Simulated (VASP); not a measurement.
OSZICAR of a VASP run on Tm (hcp):

**OSZICAR**
```
       N       E                     dE             d eps       ncg     rms          rms(c)
DAV:   1     0.533608802834E+02    0.53361E+02   -0.75252E+03 19020   0.109E+03
DAV:   2    -0.504996710603E+01   -0.58411E+02   -0.57325E+02 19914   0.347E+02
DAV:   3    -0.882133643350E+01   -0.37714E+01   -0.34646E+01 31265   0.549E+01
DAV:   4    -0.892611254660E+01   -0.10478E+00   -0.10257E+00 29958   0.755E+00
DAV:   5    -0.892747999692E+01   -0.13675E-02   -0.13660E-02 26912   0.754E-01    0.237E+01
DAV:   6    -0.892279796278E+01    0.46820E-02   -0.32921E-02 29416   0.218E+00    0.141E+01
DAV:   7    -0.893600376569E+01   -0.13206E-01   -0.58066E-02 28537   0.281E+00    0.381E-01
DAV:   8    -0.893575439385E+01    0.24937E-03   -0.33473E-03 24538   0.529E-01    0.920E-02
DAV:   9    -0.893576980614E+01   -0.15412E-04   -0.25733E-04 31084   0.167E-01    0.306E-02
DAV:  10    -0.893576262993E+01    0.71762E-05   -0.27280E-05 27135   0.530E-02    0.370E-02
DAV:  11    -0.893576334100E+01   -0.71107E-06   -0.26402E-06 19107   0.157E-02
   1 F= -.89357633E+01 E0= -.89360249E+01  d E =0.784774E-03
```

Question: Which electronic solver shows in the log?

Answer: It is blocked Davidson (ALGO = Normal, or the opening steps of other solvers). The INCAR had ALGO = Normal.

Question: Can the final energy be trusted as converged?

Answer: The calculation finished and met its thresholds. It stopped with EDIFF = 1E-6, NELM = 100 (PBE GGA, plane waves, VASP's PBE PAW potentials (set 64)). The 4f electrons are frozen in the core of the lanthanide potential, so the 4f levels and their magnetism are missing.

The system is Tm metal in a distorted hcp structure: the cell is strained in the basal plane, so it is no longer exactly hexagonal, and atoms are displaced from their ideal sites. Nothing was relaxed at this level. The run is one of a series of settings (ISYM = -1 against the base run), some of them coarse on purpose.
